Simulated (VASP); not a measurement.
# NaTlCl2 (CuAu-ordered zincblende type (invented)) (P-4m2) in VASP: notebook

NaTlCl2 (CuAu-ordered zincblende type (invented)) is run at these levels: LDA; tasks: single point, relaxation of the atoms.

Everything below comes from runs of VASP 6.6.1. Logs are shortened: lines on timing, memory, paths and dates and some standing lists are left out, and cuts for length are marked.

### 1 The cell of the first run

Symmetry: P-4m2, No. 115, tetragonal system. Conventional cell: a = 4.528 Å, b = 4.528 Å, c = 6.412 Å, α = 90.00°, β = 90.00°, γ = 90.00°. Within 3.5 Å of Na (site symmetry -4m2) lie 4 Cl at 2.62 Å. Within 3.9 Å of Tl (site symmetry -4m2) lie 4 Cl at 2.95 Å. Cl (site symmetry 2mm) has 2 Na at 2.62 Å and 2 Tl at 2.95 Å within 3.5 Å.

### 2 Single point, LDA (strain hydro of -0.005, then relaxed in part)

INCAR

```
SYSTEM = NaTlCl2
  PREC = Accurate
  ENCUT = 520
  EDIFF = 1E-6
  ISMEAR = 0
  SIGMA = 0.01
  LREAL = .FALSE.
  LASPH = .TRUE.
  NELM = 60
  ALGO = Normal
  ISIF = 2
  LWAVE = .FALSE.
  LCHARG = .FALSE.
  GGA = CA
  NBANDS = 25
```

KPOINTS

```
Automatic mesh
0
G
  4 4 4
  0 0 0
```

POSCAR

```
NaTlCl2
1.0
    4.5276357645      0.0000000000      0.0000000000
    0.0000000000      4.5276357645      0.0000000000
    0.0000000000      0.0000000000      6.4116312913
Na Tl Cl
1 1 2
Direct
    0.0000000000      0.0000000000      0.0000000000
    0.5000000000      0.5000000000      0.5000000000
    0.0000000000      0.5000000000      0.2044279472
    0.5000000000      0.0000000000      0.7955720528
```

Potentials or basis: VASP PAW LDA potentials, release 64 (Na_pv, Tl_d, Cl).

The run is started by

```
$ cat potpaw_LDA.64/Na_pv/POTCAR potpaw_LDA.64/Tl_d/POTCAR potpaw_LDA.64/Cl/POTCAR > POTCAR
$ mpirun -np 1 vasp_std > vasp.out
```

OUTCAR:

```text
SYSTEM = NaTlCl2
   PREC = Accurate
   ENCUT = 520
   EDIFF = 1E-6
   ISMEAR = 0
   LREAL = .FALSE.
   LASPH = .TRUE.
   NELM = 60
   ISIF = 2
   GGA = CA

 ion  position               nearest neighbor table
   1  0.000  0.000  0.000-   3 2.62   4 2.62   3 2.62   4 2.62
   2  0.500  0.500  0.500-   3 2.95   4 2.95   4 2.95   3 2.95
   3  0.000  0.500  0.204-   1 2.62   1 2.62   2 2.95   2 2.95
   4  0.500  0.000  0.796-   1 2.62   1 2.62   2 2.95   2 2.95

  LATTYP: Found a simple tetragonal cell.
 ALAT       =     4.5276357645
 C/A-ratio  =     1.4161102228

  Lattice vectors:

 A1 = (   4.5276357645,   0.0000000000,   0.0000000000)
 A2 = (   0.0000000000,   4.5276357645,   0.0000000000)
 A3 = (   0.0000000000,   0.0000000000,   6.4116312913)

Analysis of symmetry for initial positions (statically):
=====================================================================
 Subroutine PRICEL returns:
 Original cell was already a primitive cell.

 Routine SETGRP: Setting up the symmetry group for a
 simple tetragonal supercell.

 Subroutine GETGRP returns: Found  8 space group operations
 (whereof  8 operations were pure point group operations)
 out of a pool of 16 trial point group operations.

The static configuration has the point symmetry D_2d.

Analysis of symmetry for dynamics (positions and initial velocities):
=====================================================================
 Subroutine PRICEL returns:
 Original cell was already a primitive cell.

 Routine SETGRP: Setting up the symmetry group for a
 simple tetragonal supercell.

 Subroutine GETGRP returns: Found  8 space group operations
 (whereof  8 operations were pure point group operations)
 out of a pool of 16 trial point group operations.

The dynamic configuration has the point symmetry D_2d.

 Subroutine INISYM returns: Found  8 space group operations
 (whereof  8 operations are pure point group operations),
 and found     1 'primitive' translations

----------------------------------------------------------------------------------------

                                     Primitive cell

  volume of cell :     131.4351

  direct lattice vectors                    reciprocal lattice vectors
     4.527635765  0.000000000  0.000000000     0.220865823  0.000000000  0.000000000
     0.000000000  4.527635765  0.000000000     0.000000000  0.220865823  0.000000000
     0.000000000  0.000000000  6.411631291     0.000000000  0.000000000  0.155966548

  length of vectors
     4.527635765  4.527635765  6.411631291     0.220865823  0.220865823  0.155966548

  position of ions in fractional coordinates (direct lattice)
     0.000000000  0.000000000  0.000000000
     0.500000000  0.500000000  0.500000000
     0.000000000  0.500000000  0.204427947
     0.500000000  0.000000000  0.795572053

  ion indices of the primitive-cell ions
   primitive index   ion index
                 1           1
                 2           2
                 3           3
                 4           4

----------------------------------------------------------------------------------------

 KPOINTS: Automatic mesh

Automatic generation of k-mesh.
 Grid dimensions read from file:
 generate k-points for:    4    4    4

 Generating k-lattice:

  Cartesian coordinates                     Fractional coordinates (reciprocal lattice)
     0.055216456  0.000000000  0.000000000     0.250000000  0.000000000  0.000000000
     0.000000000  0.055216456  0.000000000     0.000000000  0.250000000  0.000000000
     0.000000000  0.000000000  0.038991637     0.000000000  0.000000000  0.250000000

  Length of vectors
     0.055216456  0.055216456  0.038991637

  Shift w.r.t. Gamma in fractional coordinates (k-lattice)
     0.000000000  0.000000000  0.000000000

 Subroutine IBZKPT returns following result:
 ===========================================

 Found     18 irreducible k-points:

 Following reciprocal coordinates:
            Coordinates               Weight
  0.000000  0.000000  0.000000      1.000000
  0.250000  0.000000  0.000000      4.000000
  0.500000  0.000000  0.000000      2.000000
  0.250000  0.250000  0.000000      4.000000
  0.500000  0.250000  0.000000      4.000000
  0.500000  0.500000  0.000000      1.000000
[... 10 lines left out ...]
  0.500000  0.250000  0.500000      4.000000
  0.500000  0.500000  0.500000      1.000000
   k-points           NKPTS =     18   k-points in BZ     NKDIM =     18   number of bands    NBANDS=     25
   number of dos      NEDOS =    301   number of ions     NIONS =      4
   total plane-waves  NPLWV =  62208
   dimension x,y,z NGX =    36 NGY =   36 NGZ =   48
   dimension x,y,z NGXF=    72 NGYF=   72 NGZF=   96
   ions per type =               1   1   2
   NGX,Y,Z   is equivalent  to a cutoff of  13.22, 13.22, 12.45 a.u.
   NGXF,Y,Z  is equivalent  to a cutoff of  26.44, 26.44, 24.89 a.u.
 SYSTEM =  NaTlCl2
   PREC   = accura    normal or accurate (medium, high low for compatibility)
[... 64 lines left out ...]
 k-point     1 :       0.0000    0.0000    0.0000
  band No.  band energies     occupation
      1     -22.1424      2.00000
      2     -22.1162      2.00000
      3     -22.1162      2.00000
      4     -13.8130      2.00000
      5     -13.6120      2.00000
      6      -9.7054      2.00000
[... 17 lines left out ...]
     24      10.2967      0.00000
     25      10.2973      0.00000

 k-point     2 :       0.2500    0.0000    0.0000
  band No.  band energies     occupation
      1     -22.1415      2.00000
      2     -22.1207      2.00000
      3     -22.1161      2.00000
      4     -13.7628      2.00000
      5     -13.6205      2.00000
      6      -9.7169      2.00000
[... 17 lines left out ...]
     24       8.7997      0.00000
     25       9.4426      0.00000

 k-point     3 :       0.5000    0.0000    0.0000
  band No.  band energies     occupation
      1     -22.1405      2.00000
      2     -22.1255      2.00000
      3     -22.1159      2.00000
      4     -13.6757      2.00000
      5     -13.6655      2.00000
      6      -9.7112      2.00000
[... 17 lines left out ...]
     24       8.8572      0.00000
     25       9.4196      0.00000

 k-point     4 :       0.2500    0.2500    0.0000
  band No.  band energies     occupation
      1     -22.1408      2.00000
      2     -22.1207      2.00000
      3     -22.1204      2.00000
      4     -13.7212      2.00000
      5     -13.6206      2.00000
      6      -9.7107      2.00000
[... 17 lines left out ...]
     24       8.0151      0.00000
     25       8.6719      0.00000

 k-point     5 :       0.5000    0.2500    0.0000
  band No.  band energies     occupation
      1     -22.1397      2.00000
      2     -22.1253      2.00000
      3     -22.1204      2.00000
      4     -13.6526      2.00000
      5     -13.6474      2.00000
      6      -9.6990      2.00000
[... 17 lines left out ...]
     24       8.4233      0.00000
     25       8.9162      0.00000

 k-point     6 :       0.5000    0.5000    0.0000
  band No.  band energies     occupation
      1     -22.1386      2.00000
      2     -22.1252      2.00000
      3     -22.1252      2.00000
      4     -13.6293      2.00000
      5     -13.6293      2.00000
      6      -9.7099      2.00000
[... 17 lines left out ...]
     24       8.4894      0.00000
     25       8.5035      0.00000
[... 225 lines left out ...]
 k-point    15 :       0.5000    0.0000    0.5000
  band No.  band energies     occupation
      1     -22.1405      2.00000
      2     -22.1255      2.00000
      3     -22.1159      2.00000
      4     -13.6760      2.00000
      5     -13.6637      2.00000
      6      -9.7092      2.00000
[... 17 lines left out ...]
     24       8.3924      0.00000
     25       9.1630      0.00000

 k-point    16 :       0.2500    0.2500    0.5000
  band No.  band energies     occupation
      1     -22.1408      2.00000
      2     -22.1207      2.00000
      3     -22.1204      2.00000
      4     -13.6952      2.00000
      5     -13.6457      2.00000
      6      -9.7117      2.00000
[... 17 lines left out ...]
     24       8.4419      0.00000
     25       9.2718      0.00000

 k-point    17 :       0.5000    0.2500    0.5000
  band No.  band energies     occupation
      1     -22.1397      2.00000
      2     -22.1253      2.00000
      3     -22.1204      2.00000
      4     -13.6529      2.00000
      5     -13.6467      2.00000
      6      -9.6988      2.00000
[... 17 lines left out ...]
     24       8.1368      0.00000
     25       8.7023      0.00000

 k-point    18 :       0.5000    0.5000    0.5000
  band No.  band energies     occupation
      1     -22.1386      2.00000
      2     -22.1252      2.00000
      3     -22.1252      2.00000
      4     -13.6297      2.00000
      5     -13.6297      2.00000
      6      -9.7094      2.00000
[... 17 lines left out ...]
     24       8.0290      0.00000
     25       8.4127      0.00000

------------------------ aborting loop because EDIFF is reached ----------------------------------------

  FORCE on cell =-STRESS in cart. coord.  units (eV):
  Direction    XX          YY          ZZ          XY          YZ          ZX
  --------------------------------------------------------------------------------------
  -------------------------------------------------------------------------------------
  Total        0.2175791      0.2175791      0.2254979      0.0000000     -0.0000000      0.0000000
  in kB        2.6522605      2.6522605      2.7487907      0.0000000     -0.0000000      0.0000000
  external PRESSURE =       2.6844373 kB  Pullay stress =       0.0000000 kB

 VOLUME and BASIS-vectors are now :
 -----------------------------------------------------------------------------
  energy-cutoff  :      520.00
  volume of cell :      131.44
      direct lattice vectors                 reciprocal lattice vectors
     4.527635765  0.000000000  0.000000000     0.220865823  0.000000000  0.000000000
     0.000000000  4.527635765  0.000000000     0.000000000  0.220865823  0.000000000
     0.000000000  0.000000000  6.411631291     0.000000000  0.000000000  0.155966548

 POSITION                                       TOTAL-FORCE (eV/Angst)
 -----------------------------------------------------------------------------------
      0.00000      0.00000      0.00000         0.000000      0.000000     -0.000000
      2.26382      2.26382      3.20582         0.000000     -0.000000     -0.000000
      0.00000      2.26382      1.31072         0.000000      0.000000     -0.004713
      2.26382      0.00000      5.10091         0.000000      0.000000      0.004713
 -----------------------------------------------------------------------------------
    total drift:                                0.000000      0.000000      0.000000

  FREE ENERGIE OF THE ION-ELECTRON SYSTEM (eV)
  ---------------------------------------------------
  free  energy   TOTEN  =       -13.7256707819 eV

  energy  without entropy=      -13.7256707819  energy(sigma->0) =      -13.72567078
```

Run time: 34 s. Hardware: 1 thread of Intel Xeon Platinum 8259CL at 2.50GHz (Skylake/Cascade Lake), shared host; peak memory 0.22 GiB.

Results:

```
Free energy            : -13.7257 eV
Pressure               : 0.3 GPa
Largest force          : 0.005 eV/Å
Band gap on the k mesh : 2.88 eV (least direct gap 3.35 eV)
```

Forces in eV/Å, atoms in the order of the input:
```
Na   0.000  0.000  0.000
Tl   0.000  0.000  0.000
Cl   0.000  0.000 -0.005
Cl   0.000  0.000  0.005
```

Levels at points of the mesh, in eV from the valence-band top:
| k point | band 14 | band 15 | band 16 | band 17 | band 18 | band 19 | band 20 | band 21 |
| --- | --- | --- | --- | --- | --- | --- | --- | --- |
| (0.00, 0.00, 0.00) | -1.93 | -1.73 | -1.73 | -1.28 | 3.58 | 4.78 | 5.44 | 5.44 |
| (0.50, 0.00, 0.00) | -2.38 | -1.98 | -1.93 | -0.28 | 3.28 | 4.66 | 5.71 | 6.52 |
| (0.50, 0.50, 0.00) | -2.28 | -2.28 | -2.11 | -0.46 | 3.12 | 3.12 | 6.32 | 6.42 |
| (0.00, 0.00, 0.50) | -2.06 | -1.97 | -1.97 | -0.48 | 2.88 | 5.46 | 5.46 | 5.64 |
| (0.50, 0.00, 0.50) | -1.98 | -1.94 | -1.91 | -0.85 | 3.38 | 4.83 | 5.39 | 6.23 |
| (0.50, 0.50, 0.50) | -2.37 | -2.37 | -2.21 | 0.00 | 3.86 | 3.86 | 6.43 | 6.46 |

Caveat: the cell differs from its parent crystal (strain hydro of -0.005, then relaxed in part); spin-orbit coupling is left out, which moves the levels of the heavy elements. A k mesh can miss the band edges.

### 3 Single point, LDA

This run uses another cell than the first one, of 33.36 Å³/atom.

INCAR

```
  PREC = Accurate
  ENCUT = 520
  EDIFF = 1E-6
  ISMEAR = 0
  SIGMA = 0.01
  LREAL = False
  LASPH = True
  NELM = 60
  ALGO = Normal
  ISIF = 2
  LWAVE = False
  LCHARG = False
  NBANDS = 25
```

KPOINTS

```
regular mesh
0
Gamma
  6 6 4
```

POSCAR

```
NaTlCl2
1.0
    4.5503877030      0.0000000000      0.0000000000
    0.0000000000      4.5503877030      0.0000000000
    0.0000000000      0.0000000000      6.4438505440
Na Tl Cl
1 1 2
Direct
    0.0000000000      0.0000000000      0.0000000000
    0.5000000000      0.5000000000      0.5000000000
    0.0000000000      0.5000000000      0.2052489833
    0.5000000000      0.0000000000      0.7947510167
```

Potentials or basis: VASP PAW LDA potentials, release 64 (Na_pv, Tl_d, Cl).

The run is started by

```
$ cat potpaw_LDA.64/Na_pv/POTCAR potpaw_LDA.64/Tl_d/POTCAR potpaw_LDA.64/Cl/POTCAR > POTCAR
$ mpirun -np 1 vasp_std > vasp.out
```

Wall time 56 s (1 thread of Intel Xeon Platinum 8259CL at 2.50GHz (Skylake/Cascade Lake), shared host); peak memory 0.26 GiB.

The run converged. Its results:

* Free energy: -13.7277 eV
* Pressure: 0.0 GPa
* Largest force: 0.005 eV/Å
* Band gap on the k mesh: 2.90 eV (least direct gap 3.37 eV)

Forces in eV/Å, atoms in the order of the input:
```
Na   0.000  0.000  0.000
Tl   0.000  0.000  0.000
Cl   0.000  0.000 -0.005
Cl   0.000  0.000  0.005
```

Levels at points of the mesh, in eV from the valence-band top:
| k point | band 13 | band 14 | band 15 | band 16 | band 17 | band 18 | band 19 | band 20 | band 21 | band 22 |
| --- | --- | --- | --- | --- | --- | --- | --- | --- | --- | --- |
| (0.00, 0.00, 0.00) | -2.22 | -1.88 | -1.69 | -1.69 | -1.25 | 3.60 | 4.77 | 5.44 | 5.44 | 7.22 |
| (0.50, 0.00, 0.00) | -2.50 | -2.32 | -1.93 | -1.88 | -0.28 | 3.30 | 4.68 | 5.69 | 6.52 | 6.72 |
| (0.50, 0.50, 0.00) | -2.29 | -2.22 | -2.22 | -2.06 | -0.44 | 3.15 | 3.15 | 6.29 | 6.46 | 7.97 |
| (0.00, 0.00, 0.50) | -2.01 | -2.01 | -1.92 | -1.92 | -0.47 | 2.90 | 5.46 | 5.46 | 5.65 | 6.47 |
| (0.50, 0.00, 0.50) | -1.97 | -1.92 | -1.89 | -1.86 | -0.83 | 3.40 | 4.83 | 5.39 | 6.21 | 7.85 |
| (0.50, 0.50, 0.50) | -2.62 | -2.31 | -2.31 | -2.15 | 0.00 | 3.88 | 3.88 | 6.41 | 6.49 | 6.81 |

Caveat: spin-orbit coupling is left out, which moves the levels of the heavy elements.

### 4 Relaxation of the atoms, LDA (strain hydro of -0.005)

INCAR

```
PREC = Accurate ; ENCUT = 520
EDIFF = 1E-7 ; ISMEAR = 0
SIGMA = 0.01 ; LREAL = F
LASPH = T ; NELM = 80
ALGO = Normal ; ISIF = 2
LWAVE = F ; LCHARG = F
GGA = CA ; IBRION = 2
NSW = 50 ; EDIFFG = -0.002
```

KPOINTS

```
regular mesh
0
Gamma
  4 4 4
```

POSCAR

```
NaTlCl2
1.0
    4.5276357645      0.0000000000      0.0000000000
    0.0000000000      4.5276357645      0.0000000000
    0.0000000000      0.0000000000      6.4116312913
Na Tl Cl
1 1 2
Direct
    0.0000000000      0.0000000000      0.0000000000
    0.5000000000      0.5000000000      0.5000000000
    0.0000000000      0.5000000000      0.2052489833
    0.5000000000      0.0000000000      0.7947510167
```

The run is started by

```
$ cat potpaw_LDA.64/Na_pv/POTCAR potpaw_LDA.64/Tl_d/POTCAR potpaw_LDA.64/Cl/POTCAR > POTCAR
$ mpirun -np 1 vasp_std > vasp.out
```

Wall time 96 s (1 thread of Intel Xeon Platinum 8259CL at 2.50GHz (Skylake/Cascade Lake), shared host); peak memory 0.23 GiB.

It converged, with:

| Item | Value |
| --- | --- |
| Free energy | -13.7257 eV |
| Energy gained by relaxing | 0.0 meV/atom |
| Ionic steps | 5 |
| Pressure after relaxing | 0.3 GPa |
| Band gap on the k mesh | 2.88 eV (least direct gap 3.36 eV) |

The path:
```csv
step,energy change (eV),largest force (eV/Å),pressure (GPa)
1,0.0000,0.0230,0.29
2,0.0000,0.0190,0.28
3,-0.0001,0.0074,0.27
4,-0.0001,0.0160,0.25
5,-0.0002,0.0003,0.27
```

Final structure:
```
Na Tl Cl
1.0
     4.52764    0.00000    0.00000
     0.00000    4.52764    0.00000
     0.00000    0.00000    6.41163
Na Tl Cl
1 1 2
Direct
  0.00000 0.00000 0.00000
  0.50000 0.50000 0.50000
  0.00000 0.50000 0.20423
  0.50000 0.00000 0.79577
```

Levels at points of the mesh, in eV from the valence-band top:
```
           k point  band 13  band 14  band 15  band 16  band 17  band 18  band 19  band 20  band 21
(0.00, 0.00, 0.00)    -2.28    -1.93    -1.73    -1.73    -1.28     3.58     4.78     5.44     5.44
(0.50, 0.00, 0.00)    -2.57    -2.38    -1.97    -1.93    -0.28     3.28     4.67     5.71     6.52
(0.50, 0.50, 0.00)    -2.34    -2.27    -2.27    -2.11    -0.46     3.12     3.12     6.32     6.42
(0.00, 0.00, 0.50)    -2.06    -2.06    -1.96    -1.96    -0.47     2.88     5.46     5.46     5.64
(0.50, 0.00, 0.50)    -2.01    -1.97    -1.94    -1.91    -0.84     3.38     4.83     5.39     6.24
(0.50, 0.50, 0.50)    -2.69    -2.36    -2.36    -2.20     0.00     3.86     3.86     6.43     6.46
```

Caveat: the cell differs from its parent crystal (strain hydro of -0.005); spin-orbit coupling is left out, which moves the levels of the heavy elements.

### 5 Overview

```csv
task,cell,k mesh,gap on the mesh (eV),pressure (GPa)
single point,"a = 4.528, b = 4.528, c = 6.412 Å, 4 atoms",4 × 4 × 4,2.88,0.3
single point,"a = 4.550, b = 4.550, c = 6.444 Å, 4 atoms",6 × 6 × 4,2.90,0.0
relaxation of the atoms,"atoms relaxed from a = 4.528, b = 4.528, c = 6.412 Å, 4 atoms",4 × 4 × 4,2.88,0.3
```

Alike in all rows: level LDA; potentials or basis VASP PAW LDA potentials, release 64 (Na_pv, Tl_d, Cl); no spin polarisation; cutoff (eV) 520; smearing gaussian 0.01 eV.

Caveats: spin-orbit coupling is left out, which moves the levels of the heavy elements.

Total energies depend on the potentials used, so only differences within one code and one set of settings carry meaning.
